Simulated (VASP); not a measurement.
**Os3Au13: core-level shifts**

Wanted: the chemical shifts that photoemission would resolve in Os3Au13.

Main program and level: VASP 6.6.1; PBEsol; plane waves and PAW (Au, Os), in the first sound run; inputs show where later runs differ.

## Step 1: The starting structure

The structure is monoclinic, space group C2/m (No. 12). The conventional cell has a = 10.053 Å, b = 11.609 Å, c = 5.027 Å, α = 90.00°, β = 109.47°, γ = 90.00°. Nearest to Au lie 10 Au at 2.90 Å and 2 Os at 2.90 Å. Au has 9 Au at 2.90 Å and 3 Os at 2.90 Å nearest. Au has 4 Os at 2.90 Å and 8 Au at 2.90 Å nearest. Nearest to Au lie 3 Os at 2.90 Å and 9 Au at 2.90 Å. Nearest to Au lie 9 Au at 2.90 Å and 3 Os at 2.90 Å. It derives from Au. Random alloy: site Au, solute Os, share 0.1875, order random, lattice volume linear between typed atomic volumes. Farther neighbours are not listed.

## Step 2: Relaxation

The atoms are relaxed first inside the given cell, which is kept (ISIF = 0), since local probes depend on the positions.

INCAR

```
SYSTEM = Os3Au13
PREC = Normal
ENCUT = 330
EDIFF = 1E-05
NELM = 100
ISMEAR = 0
SIGMA = 0.1
LREAL = Auto
ALGO = Fast
GGA = PS
NBANDS = 103
LASPH = .TRUE.
LWAVE = .FALSE.
LCHARG = .FALSE.
KPAR = 8
IBRION = 2
NSW = 50
ISIF = 0
EDIFFG = -0.05
```

POSCAR

```
Os3Au13
1.0
   -8.2086353983      0.0000000000      0.0000000000
    6.1564765488     -6.1564765488      4.1043176992
    8.2086353983      8.2086353983      0.0000000000
Au Os
13 3
Direct
    0.0000000000      0.5000000000      0.1250000000
    0.0000000000      0.5000000000      0.3750000000
    0.0000000000      0.5000000000      0.6250000000
    0.0000000000      0.5000000000      0.8750000000
    0.0000000000      0.0000000000      0.0000000000
    0.0000000000      0.0000000000      0.2500000000
    0.0000000000      0.0000000000      0.5000000000
    0.0000000000      0.0000000000      0.7500000000
    0.5000000000      0.5000000000      0.1250000000
    0.5000000000      0.5000000000      0.3750000000
    0.5000000000      0.5000000000      0.8750000000
    0.5000000000      0.0000000000      0.0000000000
    0.5000000000      0.0000000000      0.2500000000
    0.5000000000      0.5000000000      0.6250000000
    0.5000000000      0.0000000000      0.5000000000
    0.5000000000      0.0000000000      0.7500000000
```

KPOINTS

```
Automatic mesh
0
Gamma
7 5 7
0 0 0
```

Potentials, in the order of the species: Au and Os (PBE family, release 64).

Run with:

```bash
$ mpirun -np 8 vasp_std
```

Then come: initial state; core hole, atom Au2; core hole, atom Au4; core hole, atom Os14; core hole, atom Os15; summary. Settings of the main run: atom Au2, PAW datasets (Au, Au, Os), PAW release PBE 64, 8×5×8 k-mesh, ENCUT 330 eV, ISMEAR 0, SIGMA 0.1 eV.

Q: Predict the os15 4f, from Os14.

Against Os14, Os15 is shifted by +0.37 eV in the initial state and by +0.52 eV with the hole (energies extrapolated to zero smearing). Au4 has the level of the reference atom in both states, as equivalent sites do. Only these atoms were given a hole, so other sites aren't ranked.

- Os15 4f, from Os14: initial state +0.37 eV, final state +0.52 eV

The difference of the two pictures holds the screening of the hole, but also the cell's limits: holes repeat 5.0 Å apart, and the electron from the core stays in the cell. Cell size, mesh and smearing weren't varied between the hole runs. The other core electrons are frozen, spin-orbit splitting and multiplets are absent, and only shifts between atoms of one element are meaningful. Not tabulated here, as repeats of values shown or as unfit to read for their mesh, reference level or band range: core levels (core hole).

Wall times in the study that this comes from, which may hold more runs than are used here (VASP, PBEsol, Os3Au13, 16 atoms, cutoff 330 eV), all on 8 MPI ranks of AMD EPYC 7R43 (Zen 3), shared host:

| run | k-mesh | runs | wall time |
| --- | --- | --- | --- |
| relaxation of atoms | 7×5×7 | 1 | 37 min |
| SCF | 8×5×8 | 1 | 10 min |
| SCF, with a core hole | 8×5×8 | 4 | 12 to 15 min each |

[Lines on the potential files, build, host, timing and source positions are cut from VASP's logs without a mark.]

[Logs are printed without paths, hosts, clocks, repeated set-up lines and the standing remarks that a program may print on its own settings, such as how far it seeks lower states.]

[Hosts, paths, dates, database ids (printed as entryN), source tags and the programs' standing remarks are cut or masked in the printed files.]
